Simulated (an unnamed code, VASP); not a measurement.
**Nb (Nb wire along [111], 7 atoms a period): VASP beside the unnamed code**

Aim: how closely do two programs agree when they are given the same cell, functional and k mesh? Of the first pair: The structure shown is the start of the unnamed-code relaxation below; VASP solves that cell, so the two are compared at the walk's first step.

Main program and level: unnamed code; plane waves, with VASP 6.6.1 beside it; PBE.

### Step 1. The structure

The cell holds 7 atoms: 7 Nb. Its edges and angles: a = 11.481 Å, b = 12.205 Å, c = 2.867 Å, α = 90.0°, β = 90.0°, γ = 90.0°. Vacuum lies along a and b. The structure's axis is c.

### Step 2. The unnamed code: relaxation, PBE

The unnamed code runs on its PAW soft_1 files.

The two programs are compared at the cell with which this relaxation starts, whose forces are those of its first step.

The input, input.yaml:

```yaml
crystal:
  lattice:
    - [11.481, 0.0, 0.0]
    - [0.0, 12.205, 0.0]
    - [0.0, 0.0, 2.8665440865]
  atoms:
    - { symbol: Nb, position: [0.500002042, 0.500008495, 0.0] }
    - { symbol: Nb, position: [0.296141451, 0.389291425, 0.333333333] }
    - { symbol: Nb, position: [0.500002042, 0.721442635, 0.333333333] }
    - { symbol: Nb, position: [0.703862633, 0.389291425, 0.333333333] }
    - { symbol: Nb, position: [0.296141451, 0.610725565, 0.666666667] }
    - { symbol: Nb, position: [0.500002042, 0.278574355, 0.666666667] }
    - { symbol: Nb, position: [0.703862633, 0.610725565, 0.666666667] }
kpoints:
  mp_grid: { grid: [1, 1, 28] }
scf:
  occupations: { method: fermi_dirac, width: 0.05 }
hamiltonian:
  xc: pbe
  pseudopotentials: { kind: paw, paw: { folder: soft_1 } }
relax:
  cell: { fix: [a, b, alpha, beta, gamma] }
  max_steps: 45
  f_tol: 0.03
```

Command:

```bash
$ dft run input.yaml --threads 4 --pin off --max-ram 16384MiB --backend cpu --events-out ev --progress --plain --runs-dir out
```

Numbers of over 12 decimals in the logs are rounded to 6 here.

The log of the run:

```text
Engine: dft, aarch64-unknown-linux-gnu
Pseudopotentials: kind: paw
Pseudopotential: Nb, paw, valence charge 13, recommended cutoff 420 eV (normal), soft_1/Nb.paw
Functional definition: PBE
  parameter kappa = 0.804
  parameter beta = 0.066725
  exchange = pbe_x(kappa = kappa, mu = beta*pi^2/3)
  correlation = pbe_c(beta = beta)
Crystal: 7 atoms, lattice volume = 401.676 Å³
Basis set: ecut = 420 eV, 7835 PW (Γ), exchange–correlation on 160×180×40 points (8 copies of the dense FFT grid, shifted against one another)
Bands: 55, of which v1, the nominal top of the filled ones, is band 46 counted from 1 (45 counted from 0)
Symmetry: 4 space group operations
Space group: P2/m (ITA 10), of the structure as read, at distance tolerance 7.4e-5 Å
k-points: 15 of 28
Non-local potential: Nb, projectors of the file, l = 0: 3, l = 1: 2, l = 2: 2, l = 3: 1
PAW form: soft (Blöchl's): semilocal exchange-correlation on the pseudo side does not see the compensation charge
PAW one-centre angular grid: Nb, 590 points (default); XC on 64 Gauss nodes
Initial density: superposition of atomic densities (neutral atoms: chi_scale 0, normalization atom)
Initial wavefunctions: pseudopotential atomic-orbital guess
Functional: x = pbe(κ = 0.804, μ = 0.219515), c = pbe(β = 0.066725)
SCF iter   1: F=—  HF=-31864.350045 eV  |F-HF|=—  |Δ(HF+E_count)|=         —  Δρ=5.24e-2  dr2=5.45e1  ethr=3.10e-3  ⟨swp⟩=11.3  Hψ=3864  notcnv=0
preconditioner: auto → LDOS  [metal: Δε(μ)=0.013 eV  Ē_g=3.318 eV  σ=0.050 eV  W_gap=0.06  n_scr=46 (ndim 8)  ℏωp=11.0 eV  f_vac=0.478  D(μ)=10.05/eV (n_scr^D=46)  β→1.0]
SCF iter   2: F=—  HF=-31860.310500 eV  |F-HF|=—  |Δ(HF+E_count)|=    4.04e0  Δρ=4.73e-2  dr2=5.32e1  ethr=3.10e-3  ⟨swp⟩=6.0  Hψ=2342  notcnv=0  defer=4
SCF iter   3: F=—  HF=-31856.014110 eV  |F-HF|=—  |Δ(HF+E_count)|=    4.30e0  Δρ=9.40e-3  dr2=2.50e0  ethr=3.10e-3  ⟨swp⟩=3.9  Hψ=2116  notcnv=0  defer=1
SCF iter   4: F=—  HF=-31855.759988 eV  |F-HF|=—  |Δ(HF+E_count)|=   2.54e-1  Δρ=3.04e-3  dr2=1.65e-1  ethr=2.75e-3  ⟨swp⟩=2.2  Hψ=1062  notcnv=0  defer=1
SCF iter   5: F=—  HF=-31855.762734 eV  |F-HF|=—  |Δ(HF+E_count)|=   2.75e-3  Δρ=1.33e-3  dr2=2.46e-2  ethr=1.81e-4  ⟨swp⟩=3.0  Hψ=1309  notcnv=0  defer=2
SCF iter   6: F=—  HF=-31855.762511 eV  |F-HF|=—  |Δ(HF+E_count)|=   2.24e-4  Δρ=6.44e-4  dr2=3.62e-3  ethr=2.70e-5  ⟨swp⟩=2.0  Hψ=1164  notcnv=0  defer=3
SCF iter   7: F=—  HF=-31855.762221 eV  |F-HF|=—  |Δ(HF+E_count)|=   2.90e-4  Δρ=1.67e-4  dr2=4.57e-4  ethr=3.98e-6  ⟨swp⟩=2.3  Hψ=1247  notcnv=0  defer=3
SCF iter   8: F=—  HF=-31855.762272 eV  |F-HF|=—  |Δ(HF+E_count)|=   5.15e-5  Δρ=6.38e-5  dr2=8.96e-5  ethr=5.02e-7  ⟨swp⟩=2.0  Hψ=1074  notcnv=0  defer=3
SCF iter   9: F=—  HF=-31855.762371 eV  |F-HF|=—  |Δ(HF+E_count)|=   9.88e-5  Δρ=1.50e-5  dr2=2.80e-6  ethr=9.84e-8  ⟨swp⟩=2.0  Hψ=1090  notcnv=0  defer=3
SCF iter  10: F=—  HF=-31855.762373 eV  |F-HF|=—  |Δ(HF+E_count)|=   1.71e-6  Δρ=7.20e-6  dr2=6.23e-7  ethr=3.08e-9  ⟨swp⟩=3.2  Hψ=1499  notcnv=0  defer=3
SCF iter  11: F=-31855.762373 eV  HF=-31855.762373 eV  |F-HF|=3.22e-8  |Δ(HF+E_count)|=   6.58e-8  Δρ=2.82e-6  dr2=5.87e-8  ethr=1.10e-10  ⟨swp⟩=3.9  Hψ=3348  notcnv=0
SCF 1 converged in 11 iterations: F = -31855.762373 eV  dr2 = 5.87e-8
  greatest PAW one-centre occupation: 0.998 electrons in one spin orbital (limit 2), on the Nb atom at site 0 (counted from 0), in its partial waves of l = 0
relax step   1: F+E_penalty+E_count = -31855.76237291 eV  Δ(F+E_penalty+E_count) = +0.000e0 eV  max|allowed force component| = 1.497e0 eV/Å  Δτ_max = 0.0000 Å  P = -5.697 GPa  Ω = 401.676 Å³  fix = [a, b, alpha, beta, gamma]  reactions: a -5.011, b -4.958 GPa; alpha +0.015 GPa/rad  (11 SCF iters, dr2 threshold 1.00e-7 eV, accepted)
[...]
relax step   3: F+E_penalty+E_count = -31856.82947147 eV  Δ(F+E_penalty+E_count) = -1.478e-1 eV  max|allowed force component| = 8.064e-2 eV/Å  Δτ_max = 0.0748 Å  P = -0.597 GPa  Ω = 384.658 Å³  energy of the carried Pulay correction = +6.910e-4 eV  fix = [a, b, alpha, beta, gamma]  reactions: a -0.378, b -0.338 GPa; alpha -0.009 GPa/rad  (8 SCF iters, dr2 threshold 7.00e-7 eV, accepted)
[...]
relax step   4: F+E_penalty+E_count = -31856.84347403 eV  Δ(F+E_penalty+E_count) = -1.400e-2 eV  max|allowed force component| = 4.436e-2 eV/Å  Δτ_max = 0.0107 Å  P = -0.266 GPa  Ω = 382.587 Å³  energy of the carried Pulay correction = +7.771e-4 eV  fix = [a, b, alpha, beta, gamma]  reactions: a -0.155, b -0.072 GPa; alpha +0.016 GPa/rad  (6 SCF iters, dr2 threshold 7.00e-7 eV, accepted)
[...]
relax step   5: F+E_penalty+E_count = -31856.85110280 eV  Δ(F+E_penalty+E_count) = -7.629e-3 eV  max|allowed force component| = 8.391e-3 eV/Å  Δτ_max = 0.0192 Å  P = -0.077 GPa  Ω = 379.483 Å³  energy of the carried Pulay correction = +9.071e-4 eV  fix = [a, b, alpha, beta, gamma]  reactions: a -0.122, b -0.090 GPa; alpha -0.008 GPa/rad  (7 SCF iters, dr2 threshold 7.00e-7 eV, accepted)
[...]
relax step   6: F+E_penalty+E_count = -31856.85033790 eV  Δ(F+E_penalty+E_count) = +7.649e-4 eV  max|allowed force component| = 8.641e-3 eV/Å  Δτ_max = 0.0000 Å  P = -0.076 GPa  Ω = 379.483 Å³  fix = [a, b, alpha, beta, gamma]  reactions: a -0.120, b -0.089 GPa; alpha -0.008 GPa/rad  stress off target by 2.08e-2 GPa on what of the cell is left free  SCF on the basis re-selected at this cell (its energy is not comparable with the rows above)  (7 SCF iters)
basis re-selected at this cell: Δ(F+E_penalty+E_count) = +7.649e-4 eV, ΔP = +0.001 GPa vs the last step (what re-selecting the basis moved, of the pressure what is left beyond the Pulay correction that the steps carried, after the strain that the cell walked since its last selection, with what the two solves' SCF thresholds leave and, on support functions, any second-order correction that the steps lacked; it is no m [...]
SCF converged after 7 iterations
Free energy (F): -31856.850338 eV
Harris-Foulkes:  -31856.850338 eV  (|F-HF|=5.46e-11)
Internal energy: -31856.764363 eV  (E = F + TS)
E sigma→0 (E₀):  -31856.807350 eV
Entropy (-TS):   -0.085975 eV (-12.282 meV/atom)
Fermi energy:    3.797152 eV
--- Per-component energies (eV) ---
  E_band       = -1781.426124
  E_kinetic    = 2611.912777
  E_local      = -30491.488168  (includes V_loc(G=0)·N_el)
  E_nonlocal   = 677.962490
  E_hartree    = 13822.347736
  E_xc         = -1152.786996
  E_vxc        = -1394.609733  (∫ρ·V_xc dr)
  E_paw        = -21579.262395  (= ΣΔE_a)
  E_vpaw       = -829.898471  (= ΣTr[D̂ρ^β])
  E_aug_tail   = 0.000313  (compensation charges beyond the density's cutoff)
  E_ewald      = 4254.549879
  E_smearing   = -0.085975  (= −TS)
  E_closure    = -0.000000  (closes the sum)
  Σ components = -31856.850338   (vs F -31856.850338, Δ=0.00e0)
--- Forces (eV/Å), atoms counted from 1 ---
  atom   1  Nb     0.00000000     0.00000000     0.00000000
  atom   2  Nb    -0.00864089    -0.00127953    -0.00104260
  atom   3  Nb     0.00000000    -0.00168515     0.00374265
  atom   4  Nb     0.00864089    -0.00127953    -0.00104260
  atom   5  Nb    -0.00864089     0.00127953     0.00104260
  atom   6  Nb    -0.00000000     0.00168515    -0.00374265
  atom   7  Nb     0.00864089     0.00127953     0.00104260
  max |Σ_I F_I| component: 4.34e-19 eV/Å
--- Stress (GPa, compression-positive) ---
       -0.119782       0.000000      -0.000000
        0.000000      -0.088851       0.008474
       -0.000000       0.008474      -0.020779
  P = ⅓ Tr σ = -0.0765 GPa (-0.765 kbar)
--- Relaxed structure (5 steps of the walk, 5 accepted, 1 SCFs on fresh bases) ---
  F+E_penalty+E_count = -31856.85033790 eV   max|allowed force component| = 8.641e-3 eV/Å   (the final SCF, on the basis selected at the relaxed cell)
  cell:  # Å, volume = 379.4832 Å³
    - [11.481, 0.0, 0.0]
    - [0.0, 12.205, 0]
    - [0.0, 0, 2.708165]
  atoms:
    - { symbol: Nb, position: [0.500002042, 0.500008495, 1.729034209467465e-19] }
    - { symbol: Nb, position: [0.304816, 0.393987, 0.325031] }
    - { symbol: Nb, position: [0.500002042, 0.712157, 0.323356] }
    - { symbol: Nb, position: [0.695188, 0.393987, 0.325031] }
    - { symbol: Nb, position: [0.304816, 0.606030, 0.674969] }
    - { symbol: Nb, position: [0.500002042, 0.287860, 0.676644] }
    - { symbol: Nb, position: [0.695188, 0.606030, 0.674969] }
```

It took 37 s on 4 threads of Arm Neoverse V1, shared host; peak memory 0.93 GiB.

In the SCF lines HF is the Harris–Foulkes energy and dr2 the Hartree energy of the density residual, in eV; the loop may stop once dr2 is under the threshold and the program's other checks hold. Hψ counts applications of the Hamiltonian.

### Step 3. VASP: single point, PBE, start cell, pair 1

The same cell, functional, mesh and smearing now go to VASP, with its own data sets.

Lines of VASP's logs that name or quote its potential files are left out.

The input, INCAR:

```
SYSTEM = Nb
PREC = Accurate
ENCUT = 400
EDIFF = 1E-06
NELM = 120
ISMEAR = -1
SIGMA = 0.05
LREAL = .FALSE.
ALGO = Normal
GGA = PE
NBANDS = 56
LASPH = .TRUE.
LORBIT = 11
LWAVE = .FALSE.
LCHARG = .FALSE.
ISIF = 2
GGA_COMPAT = .FALSE.
KPAR = 2
```

The input, POSCAR:

```
Nb
1.0
   11.4810000000      0.0000000000      0.0000000000
    0.0000000000     12.2050000000      0.0000000000
    0.0000000000      0.0000000000      2.8665440000
Nb
7
Direct
    0.5000020033      0.5000085211      0.0000000000
    0.2961414511      0.3892914379      0.3333334496
    0.5000020033      0.7214426055      0.3333334496
    0.7038626426      0.3892914379      0.3333334496
    0.2961414511      0.6107256043      0.6666665504
    0.5000020033      0.2785743548      0.6666665504
    0.7038626426      0.6107256043      0.6666665504
```

The input, KPOINTS:

```
Automatic mesh
0
Gamma
1 1 28
0 0 0
```

The projector-augmented-wave data sets are Nb_sv (PBE family, release 64).

Command:

```bash
$ mpirun -np 2 vasp_std
```

The log of the run:

```text
[banner, memory and clock lines left out]
running    2 mpi-ranks, on    1 nodes
 distrk:  each k-point on    1 cores,    2 groups
 distr:  one band on    1 cores,    1 groups

 POSCAR found type information on POSCAR Nb
 POSCAR found :  1 types and       7 ions
 LDA part: xc-table for (Slater+PW92), standard interpolation
 POSCAR, INCAR and KPOINTS ok, starting setup
 FFT: planning ... GRIDC
 FFT: planning ... GRID_SOFT
 FFT: planning ... GRID
 WAVECAR not read
 entering main loop
       N       E                     dE             d eps       ncg     rms          rms(c)
DAV:   1     0.777789848903E+03    0.77779E+03   -0.45728E+04  2312   0.120E+03
DAV:   2     0.251781963120E+02   -0.75261E+03   -0.73049E+03  2176   0.462E+02
DAV:   3    -0.589077746280E+02   -0.84086E+02   -0.81484E+02  2640   0.942E+01
DAV:   4    -0.686262458639E+02   -0.97185E+01   -0.95046E+01  3016   0.324E+01
DAV:   5    -0.696234242984E+02   -0.99718E+00   -0.98104E+00  2696   0.835E+00    0.173E+01
DAV:   6    -0.633424664169E+02    0.62810E+01   -0.55629E+01  2760   0.282E+01    0.794E+00
DAV:   7    -0.616443149956E+02    0.16982E+01   -0.21328E+01  2616   0.140E+01    0.470E+00
DAV:   8    -0.610490025017E+02    0.59531E+00   -0.46755E+00  2712   0.813E+00    0.244E+00
DAV:   9    -0.611187559821E+02   -0.69753E-01   -0.14209E+00  2624   0.501E+00    0.254E+00
DAV:  10    -0.610251907679E+02    0.93565E-01   -0.50957E-01  2720   0.355E+00    0.930E-01
DAV:  11    -0.610276417454E+02   -0.24510E-02   -0.66806E-02  2744   0.142E+00    0.330E-01
DAV:  12    -0.610288225898E+02   -0.11808E-02   -0.16680E-02  2896   0.771E-01    0.155E-01
DAV:  13    -0.610311448978E+02   -0.23223E-02   -0.33376E-03  2272   0.284E-01    0.745E-02
DAV:  14    -0.610331002539E+02   -0.19554E-02   -0.18858E-03  2632   0.128E-01    0.610E-02
DAV:  15    -0.610349875740E+02   -0.18873E-02   -0.12164E-03  2264   0.136E-01    0.297E-02
DAV:  16    -0.610357038996E+02   -0.71633E-03   -0.43994E-04  2568   0.655E-02    0.181E-02
DAV:  17    -0.610361126199E+02   -0.40872E-03   -0.15654E-04  2200   0.552E-02    0.136E-02
DAV:  18    -0.610362494673E+02   -0.13685E-03   -0.54474E-05  1856   0.256E-02    0.627E-03
DAV:  19    -0.610362636574E+02   -0.14190E-04   -0.19132E-05  2088   0.153E-02    0.394E-03
DAV:  20    -0.610362659754E+02   -0.23180E-05   -0.38134E-06  1616   0.758E-03    0.194E-03
DAV:  21    -0.610362663171E+02   -0.34175E-06   -0.68915E-07  1304   0.481E-03
   1 F= -.61036266E+02 E0= -.60982500E+02  d E =-.107533E+00
```

(Part 1 of 2 ends here.)

[Lines on the potential files, build, host, timing and source positions are cut from VASP's logs without a mark.]

[Logs are printed without paths, hosts, clocks, repeated set-up lines and the standing remarks that a program may print on its own settings, such as how far it seeks lower states.]

[Hosts, paths, dates, database ids (printed as entryN), source tags and the programs' standing remarks are cut or masked in the printed files.]

[VASP runs that did not converge can be left out without a line of their own.]
